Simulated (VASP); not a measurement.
Computed with PBE GGA with D3 dispersion (zero damping), VASP's PBE PAW potentials (set 64) (plane waves; VASP).

VASP ran on this input.

### POSCAR
```
SnS2
1
    1.8443695578    -3.1945420670    -0.0000000000
    1.8443695578     3.1945420670     0.0000000000
    0.0000000000     0.0000000000     5.9151396709
Sn S
1 2
Direct
  0.0000000000   0.0000000000   1.0000000000
  0.3333330000   0.6666670000   0.2494727445
  0.6666670000   0.3333330000   0.7505272555
```

INCAR:
```
SYSTEM  =  SnS2
PREC  =  Accurate; ENCUT  =  520; LREAL  =  .FALSE.
LASPH  =  .TRUE.
EDIFF  =  1E-6; NELM  =  100; ALGO  =  Normal
LMAXMIX  =  4
ISMEAR  =  0; SIGMA  =  0.05
GGA  =  PE; IVDW  =  11
IBRION  =  2; NSW  =  60; ISIF  =  3
EDIFFG  =  -0.02
LWAVE  =  .FALSE.; LCHARG  =  .FALSE.
```

KPOINTS:
```
Automatic mesh
0
Gamma
6 6 4
0 0 0
```

POTCAR, in this order: Sn_d S (PBE.64 set). Program: vasp_std.

What VASP printed:

**OUTCAR**
```
 ion  position               nearest neighbor table
   1  0.000  0.000  0.000-   2 2.59   3 2.59   3 2.59   2 2.59   3 2.59   2 2.59
   2  0.333  0.667  0.249-   1 2.59   1 2.59   1 2.59
   3  0.667  0.333  0.751-   1 2.59   1 2.59   1 2.59
  LATTYP: Found a hexagonal cell.
 ALAT       =     3.6887393624
 C/A-ratio  =     1.6035667175
 Subroutine PRICEL returns:
 Original cell was already a primitive cell.
 Subroutine GETGRP returns: Found 12 space group operations
The static configuration has the point symmetry D_3d.
The dynamic configuration has the point symmetry D_3d.
 Subroutine INISYM returns: Found 12 space group operations
 Subroutine IBZKPT returns following result:
 Found     24 irreducible k-points:

 Following reciprocal coordinates:
            Coordinates               Weight
  0.000000  0.000000  0.000000      1.000000
  0.166667  0.000000  0.000000      6.000000
  0.333333  0.000000  0.000000      6.000000
  0.500000  0.000000  0.000000      3.000000
  0.166667  0.166667  0.000000      6.000000
  0.333333  0.166667  0.000000     12.000000
  0.333333  0.333333  0.000000      2.000000
...
```

OSZICAR:
```
       N       E                     dE             d eps       ncg     rms          rms(c)
DAV:   1     0.205985340712E+03    0.20599E+03   -0.12868E+04   816   0.181E+03
DAV:   2     0.103227028979E+02   -0.19566E+03   -0.19130E+03   873   0.413E+02
DAV:   3    -0.129452006732E+02   -0.23268E+02   -0.22684E+02  1072   0.129E+02
DAV:   4    -0.136633218219E+02   -0.71812E+00   -0.71741E+00  1034   0.238E+01
DAV:   5    -0.136809764857E+02   -0.17655E-01   -0.17653E-01  1272   0.378E+00    0.842E+00
DAV:   6    -0.131966147449E+02    0.48436E+00   -0.12199E+00  1234   0.124E+01    0.615E+00
DAV:   7    -0.131738507334E+02    0.22764E-01   -0.28428E-01  1048   0.370E+00    0.204E+00
DAV:   8    -0.131736618287E+02    0.18890E-03   -0.26310E-02  1094   0.172E+00    0.641E-01
DAV:   9    -0.131741401756E+02   -0.47835E-03   -0.25005E-03  1024   0.421E-01    0.144E-01
DAV:  10    -0.131741412821E+02   -0.11065E-05   -0.32189E-04  1215   0.151E-01    0.751E-02
DAV:  11    -0.131742007800E+02   -0.59498E-04   -0.88633E-05   952   0.618E-02    0.226E-02
DAV:  12    -0.131742006278E+02    0.15219E-06   -0.35875E-06  1063   0.145E-02
   1 F= -.13745948E+02 E0= -.13745948E+02  d E =-.137459E+02
       N       E                     dE             d eps       ncg     rms          rms(c)
DAV:   1    -0.131742911714E+02   -0.90391E-04   -0.19650E-02   873   0.136E+00    0.151E-01
DAV:   2    -0.131739743724E+02    0.31680E-03   -0.12564E-03  1008   0.408E-01    0.696E-02
DAV:   3    -0.131738554390E+02    0.11893E-03   -0.29826E-04  1039   0.209E-01    0.310E-02
DAV:   4    -0.131738454167E+02    0.10022E-04   -0.43812E-05  1205   0.742E-02    0.107E-02
DAV:   5    -0.131738450439E+02    0.37281E-06   -0.57727E-06  1169   0.331E-02
   2 F= -.13746097E+02 E0= -.13746097E+02  d E =-.148731E-03
       N       E                     dE             d eps       ncg     rms          rms(c)
DAV:   1    -0.131737605083E+02    0.84908E-04   -0.13753E-03   880   0.361E-01    0.389E-02
DAV:   2    -0.131737391313E+02    0.21377E-04   -0.87965E-05   997   0.109E-01    0.182E-02
DAV:   3    -0.131737310947E+02    0.80366E-05   -0.20299E-05  1039   0.545E-02    0.841E-03
DAV:   4    -0.131737306062E+02    0.48848E-06   -0.21367E-06   534   0.199E-02
   3 F= -.13746114E+02 E0= -.13746114E+02  d E =-.166187E-03
       N       E                     dE             d eps       ncg     rms          rms(c)
DAV:   1    -0.131735948303E+02    0.13626E-03   -0.53100E-03   868   0.705E-01    0.771E-02
DAV:   2    -0.131735093769E+02    0.85453E-04   -0.33737E-04   979   0.213E-01    0.361E-02
DAV:   3    -0.131734775195E+02    0.31857E-04   -0.81723E-05  1037   0.109E-01    0.164E-02
DAV:   4    -0.131734752045E+02    0.23149E-05   -0.12030E-05  1142   0.388E-02    0.563E-03
DAV:   5    -0.131734753199E+02   -0.11530E-06   -0.10497E-06   487   0.178E-02
   4 F= -.13746123E+02 E0= -.13746123E+02  d E =-.174786E-03
       N       E                     dE             d eps       ncg     rms          rms(c)
DAV:   1    -0.131748927102E+02   -0.14175E-02   -0.17893E-02   984   0.158E+00    0.126E-01
DAV:   2    -0.131745343239E+02    0.35839E-03   -0.12813E-03   999   0.503E-01    0.701E-02
DAV:   3    -0.131744048458E+02    0.12948E-03   -0.30491E-04  1026   0.253E-01    0.259E-02
DAV:   4    -0.131743937148E+02    0.11131E-04   -0.31467E-05  1208   0.576E-02    0.119E-02
DAV:   5    -0.131743913980E+02    0.23169E-05   -0.25581E-06   662   0.200E-02    0.489E-03
DAV:   6    -0.131743905080E+02    0.88997E-06   -0.15168E-06   558   0.151E-02
   5 F= -.13746191E+02 E0= -.13746191E+02  d E =-.681639E-04
```

### OUTCAR
```
------------------------ aborting loop because EDIFF is reached ----------------------------------------
 Edisp (eV)   -0.57180
  FORCE on cell =-STRESS in cart. coord.  units (eV):
  Direction    XX          YY          ZZ          XY          YZ          ZX
  --------------------------------------------------------------------------------------
  Total       0.03420     0.03420     0.01761     0.00000     0.00000    -0.00000
  in kB       0.78651     0.78651     0.40495     0.00000     0.00000    -0.00000
  external pressure =        0.66 kB  Pullay stress =        0.00 kB
  volume of cell :       69.67
      direct lattice vectors                 reciprocal lattice vectors
     1.840918721 -3.188565040  0.000000000     0.271603518 -0.156810350 -0.000000000
     1.840918721  3.188565040  0.000000000     0.271603518  0.156810350  0.000000000
    -0.000000000 -0.000000000  5.934869340    -0.000000000  0.000000000  0.168495706
  FREE ENERGIE OF THE ION-ELECTRON SYSTEM (eV)
  ---------------------------------------------------
  free  energy   TOTEN  =       -13.7461909371 eV

  energy  without entropy=      -13.7461909371  energy(sigma->0) =      -13.74619094

 reached required accuracy - stopping structural energy minimisation
```
(Selected blocks of OUTCAR.)

**CONTCAR**
```
SnS2
   1.00000000000000
     1.8409187206891375   -3.1885650401948307    0.0000000000000000
     1.8409187206891375    3.1885650401948307    0.0000000000000000
    -0.0000000000000000   -0.0000000000000000    5.9348693398912644
  Sn              S
     1     2
Direct
     0.0000000000000000    1.0000000000000000    1.0000000000000000
     0.3333330000000032    0.6666669999999968    0.2491956075390988
     0.6666669999999968    0.3333330000000032    0.7508043924609011
```

The compound is SnS2 in the 1T layered structure. This run relaxes it. Symmetry was kept, so distortions that lower it aren't found. The start is the result of an earlier pass.
